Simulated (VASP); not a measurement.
OSZICAR of a VASP run on PtTe$_{2}$ (1T layered):

OSZICAR:
```
       N       E                     dE             d eps       ncg     rms          rms(c)
DAV:   1     0.918303372024E+02    0.91830E+02   -0.79888E+03  1284   0.993E+02
DAV:   2    -0.102566554006E+02   -0.10209E+03   -0.99776E+02  1617   0.192E+02
DAV:   3    -0.138980138201E+02   -0.36414E+01   -0.36130E+01  1498   0.396E+01
DAV:   4    -0.139487261702E+02   -0.50712E-01   -0.50704E-01  1822   0.503E+00
DAV:   5    -0.139489912219E+02   -0.26505E-03   -0.26505E-03  1589   0.305E-01    0.121E+01
DAV:   6    -0.137060266889E+02    0.24296E+00   -0.26246E+00  1267   0.149E+01    0.843E+00
DAV:   7    -0.135794415254E+02    0.12659E+00   -0.62604E-01  1267   0.808E+00    0.373E+00
DAV:   8    -0.135583948173E+02    0.21047E-01   -0.71763E-02  1344   0.214E+00    0.963E-01
DAV:   9    -0.135559988232E+02    0.23960E-02   -0.10398E-02  1449   0.978E-01    0.468E-01
DAV:  10    -0.135561701861E+02   -0.17136E-03   -0.14148E-03  1442   0.279E-01    0.925E-02
DAV:  11    -0.135561237082E+02    0.46478E-04   -0.23084E-04  1540   0.142E-01    0.394E-02
DAV:  12    -0.135561237491E+02   -0.40824E-07   -0.19410E-05  1400   0.335E-02    0.340E-02
DAV:  13    -0.135561243080E+02   -0.55892E-06   -0.31227E-06  1427   0.118E-02
   1 F= -.13556124E+02 E0= -.13556110E+02  d E =-.423325E-04
```

Question: Which electronic solver shows in the log?

Answer: It is blocked Davidson (ALGO = Normal, or the opening steps of other solvers). The INCAR had ALGO = Normal.

Question: Can the final energy be trusted as converged?

Answer: Only as far as self-consistency goes: the electronic loop met its threshold. One log can't show whether the energy is converged with the k-mesh or the cutoff. It stopped with EDIFF = 1E-6, NELM = 100 (PBE GGA, plane waves, VASP's PBE PAW potentials (set 64)).

The compound is PtTe2 in the 1T layered structure. The cell was not relaxed at this level. The run is one of a series of settings (KGAMMA = .FALSE., KSPACING = 0.3, KPOINTS file removed against the base run), some of them coarse on purpose.
